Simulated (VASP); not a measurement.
# MoSeS in VASP: single point with PBEsol+D3(BJ)

Aim: the single point of MoSeS with PBEsol+D3(BJ).

Everything below comes from runs of VASP 6.6.1. Logs are shortened: lines on timing, memory, paths and dates and some standing lists are left out, and cuts for length are marked.

### Step 1. The cell of the first run

The cell holds a sheet with vacuum, 3 atoms: a = 3.176 Å, b = 3.176 Å, c = 30.200 Å, α = 90.00°, β = 90.00°, γ = 120.00°.

### Step 2. Single point, PBEsol+D3(BJ)

The input, INCAR:

```
ALGO = Normal
DIPOL = 0.5 0.5 0.284
EDIFF = 1E-6
ENCUT = 400
GGA = PS
GGA_COMPAT = False
IDIPOL = 3
ISIF = 2
ISMEAR = 0
IVDW = 12
LASPH = True
LCHARG = False
LDIPOL = True
LREAL = False
LWAVE = False
NBANDS = 20
NELM = 120
NELMDL = -8
PREC = Accurate
SIGMA = 0.03
```

The input, KPOINTS:

```
k-points
0
Gamma
  12 12 1
```

The input, POSCAR:

```
MoSeS
1.0
    3.1756135271      0.0000000000      0.0000000000
   -1.5878067635      2.7501619870      0.0000000000
    0.0000000000      0.0000000000     30.1999999990
S Mo Se
1 1 1
Direct
    0.6666666667      0.3333333333      0.2313793452
    0.3333333333      0.6666666667      0.2820871826
    0.6666666667      0.3333333333      0.3385202272
```

Potentials or basis: VASP PAW PBE potentials, release 64 (S, Mo_sv, Se).

Command:

```
cat potpaw_PBE.64/S/POTCAR potpaw_PBE.64/Mo_sv/POTCAR potpaw_PBE.64/Se/POTCAR > POTCAR
mpirun -np 1 vasp_std > vasp.out
```

OUTCAR:

```text
EDIFF = 1E-6
   ENCUT = 400
   GGA = PS
   ISIF = 2
   ISMEAR = 0
   IVDW = 12
   LASPH = True
   LREAL = False
   NELM = 120
   NELMDL = -8
   PREC = Accurate
 IVDW          = 12

 ion  position               nearest neighbor table
   1  0.667  0.333  0.231-   2 2.39   2 2.39   2 2.39
   2  0.333  0.667  0.282-   1 2.39   1 2.39   1 2.39   3 2.50   3 2.50   3 2.50
   3  0.667  0.333  0.339-   2 2.50   2 2.50   2 2.50

  LATTYP: Found a hexagonal cell.
 ALAT       =     3.1756135271
 C/A-ratio  =     9.5099733457

  Lattice vectors:

 A1 = (   3.1756135271,   0.0000000000,   0.0000000000)
 A2 = (  -1.5878067635,   2.7501619870,   0.0000000000)
 A3 = (   0.0000000000,   0.0000000000,  30.1999999990)

Analysis of symmetry for initial positions (statically):
=====================================================================
 Subroutine PRICEL returns:
 Original cell was already a primitive cell.

 Routine SETGRP: Setting up the symmetry group for a
 hexagonal supercell.

 Subroutine GETGRP returns: Found  6 space group operations
 (whereof  6 operations were pure point group operations)
 out of a pool of 24 trial point group operations.

The static configuration has the point symmetry C_3v.

Analysis of symmetry for dynamics (positions and initial velocities):
=====================================================================
 Subroutine PRICEL returns:
 Original cell was already a primitive cell.

 Routine SETGRP: Setting up the symmetry group for a
 hexagonal supercell.

 Subroutine GETGRP returns: Found  6 space group operations
 (whereof  6 operations were pure point group operations)
 out of a pool of 24 trial point group operations.

The dynamic configuration has the point symmetry C_3v.

 Subroutine INISYM returns: Found  6 space group operations
 (whereof  6 operations are pure point group operations),
 and found     1 'primitive' translations

----------------------------------------------------------------------------------------

                                     Primitive cell

  volume of cell :     263.7502

  direct lattice vectors                    reciprocal lattice vectors
     3.175613527  0.000000000  0.000000000     0.314899780  0.181807473  0.000000000
    -1.587806763  2.750161987  0.000000000     0.000000000  0.363614945  0.000000000
     0.000000000  0.000000000 30.199999999     0.000000000  0.000000000  0.033112583

  length of vectors
     3.175613527  3.175613527 30.199999999     0.363614945  0.363614945  0.033112583
[... 81 lines left out ...]
   IBRION =     -1    ionic relax: 0-MD 1-quasi-New 2-CG
   NFREE  =      0    steps in history (QN), initial steepest desc. (CG)
   ISIF   =      2    stress and relaxation
   ISYM   =      2    0-nonsym 1-usesym 2-fastsym
   POTIM  = 0.5000    time-step for ionic-motion
   TEBEG  =    0.0;   TEEND  =   0.0 temperature during run
   PSTRESS=    0.0 pullay stress
   NELECT =      26.0000    total number of electrons
   NUPDOWN=      -1.0000    fix difference up-down
   EMIN   =  10.00;   EMAX   =-10.00  energy-range for DOS
   EFERMI =   0.00;   METHOD = LEGACY
   ISMEAR =     0;   SIGMA  =   0.03  broadening in eV -4-tet -1-fermi 0-gaus
   EFERMI_NEDOS =   21; number of points for ismear=-14 and -15
   IALGO  =     38    algorithm
   IMIX   =      4    mixing-type and parameters
     AMIX     =   0.40;   BMIX     =  1.00
     AMIX_MAG =   1.60;   BMIX_MAG =  1.00
  volume/ion in A,a.u.               =      87.92       593.29
  Fermi-wavevector in a.u.,A,eV,Ry     =   0.756255  1.429115  7.781469  0.571922
  Thomas-Fermi vector in A             =   1.854334
   LORBIT       =      0    0 simple, 1 ext, 2 COOP (PROOUT), +10 PAW based schemes
   GGA     = PS    functional components
   LHFCALC =     F    Hartree Fock is set to
   AEXX    =    0.0000 exact exchange contribution
   IVDW    =    12    specifies the selected vdW correction
   LEPSILON=     F    determine dielectric tensor
   LRPA    =     F    only Hartree local field effects (RPA)
 non-spin polarized calculation
 Gauss-broadening in eV      SIGMA  =   0.03
  energy-cutoff  :      400.00
  volume of cell :      263.75
 maximum number of plane-waves:      4823
 NGX is ok and might be reduce to    24
   NGX = 11   NGY = 11   NGZ = 99

 number of electron      26.0000000 magnetization

 dipolmoment           0.000000      0.000000     -0.034233 electrons x Angstroem

 Free energy of the ion-electron system (eV)
  ---------------------------------------------------
  ext. energy  EPLUGINS =         0.00000000
  ---------------------------------------------------
  free energy    TOTEN  =       -22.47256980 eV

  energy without entropy =      -22.47256980  energy(sigma->0) =      -22.47256980

 E-fermi :  -2.8793     XC(G=0):  -2.6623

 val. band max:       -3.0591125428   @ k =   0.3333   0.3333   0.0000
 cond. band min:      -1.3383397787   @ k =   0.1667   0.1667   0.0000
 fundamental gap:      1.7207727641
 Fermi energy:        -2.8792981967

 k-point     1 :       0.0000    0.0000    0.0000
  band No.  band energies     occupation
      1     -63.6951      2.00000
      2     -37.9341      2.00000
      3     -37.6583      2.00000
      4     -37.6583      2.00000
      5     -17.5273      2.00000
      6     -16.1492      2.00000
[... 426 lines left out ...]
     19       4.1197      0.00000
     20       6.4028      0.00000

------------------------ aborting loop because EDIFF is reached ----------------------------------------

 vacuum level on the upper side and lower side of the slab       (xc-potential included)        -0.356         0.339

 Edisp (eV)   -0.81089

 E8    (eV) :    -0.5432

  FORCE on cell =-STRESS in cart. coord.  units (eV):
  Direction    XX          YY          ZZ          XY          YZ          ZX
  --------------------------------------------------------------------------------------
  -------------------------------------------------------------------------------------
  Total      -0.04094    -0.04094    -0.02873    -0.00000     0.00000    -0.00000
  in kB      -0.24870    -0.24870    -0.17453    -0.00000     0.00000    -0.00000
  external pressure =       -0.22 kB  Pullay stress =        0.00 kB

 VOLUME and BASIS-vectors are now :
 -----------------------------------------------------------------------------
  energy-cutoff  :      400.00
  volume of cell :      263.75
      direct lattice vectors                 reciprocal lattice vectors
     3.175613527  0.000000000  0.000000000     0.314899780  0.181807473  0.000000000
    -1.587806763  2.750161987  0.000000000     0.000000000  0.363614945  0.000000000
     0.000000000  0.000000000 30.199999999     0.000000000  0.000000000  0.033112583

 POSITION                                       TOTAL-FORCE (eV/Angst)
 -----------------------------------------------------------------------------------
      1.58781      0.91672      6.98766         0.000000     -0.000000     -0.002659
     -0.00000      1.83344      8.51903         0.000000      0.000000     -0.046527
      1.58781      0.91672     10.22331        -0.000000      0.000000      0.049186
 -----------------------------------------------------------------------------------
    total drift:                                0.000000     -0.000000      0.000275

  FREE ENERGIE OF THE ION-ELECTRON SYSTEM (eV)
  ---------------------------------------------------
  free  energy   TOTEN  =       -23.2834586856 eV

  energy  without entropy=      -23.2834586856  energy(sigma->0) =      -23.28345869

 vacuum level on the upper side and lower side of the slab         2.215         2.924
```

stdout:

```text
POSCAR found type information on POSCAR S MoSe
 POSCAR found :  3 types and       3 ions
 scaLAPACK will be used
 -----------------------------------------------------------------------------
|                                                                             |
|                                                                             |
|     You enforced a specific xc type in the INCAR file but a different       |
|     I HOPE YOU KNOW WHAT YOU ARE DOING!                                     |
|                                                                             |
 -----------------------------------------------------------------------------

 LDA part: xc-table for (Slater+PW92), standard interpolation
 POSCAR, INCAR and KPOINTS ok, starting setup
 FFT: planning ... GRIDC
 FFT: planning ... GRID_SOFT
 FFT: planning ... GRID
 WAVECAR not read
 entering main loop
```

Run time: 71 s. Hardware: 1 thread of Intel Xeon 8481C, shared host; peak memory 0.35 GiB.

Results:

* Free energy: -23.2835 eV
* Largest force: 0.049 eV/Å
* Band gap on the k mesh: 1.72 eV (least direct gap 1.80 eV)
* Dispersion energy per atom: -0.270 eV

Forces on the atoms (eV/Å):
```
S    0.000  0.000 -0.003
Mo   0.000  0.000 -0.047
Se   0.000  0.000  0.049
```

Levels at points of the mesh, in eV from the valence-band top:
```tsv
k point	band 9	band 10	band 11	band 12	band 13	band 14	band 15	band 16	band 17	band 18
(0.00, 0.00, 0.00)	-2.43	-2.09	-1.10	-1.10	-0.17	3.02	3.02	3.40	3.40	4.84
(0.50, 0.00, 0.00)	-4.04	-3.00	-2.01	-0.68	-0.60	2.34	2.71	3.82	4.41	5.94
```

Caveat: the PAW data sets were made with another functional, which shifts forces and pressure a little.
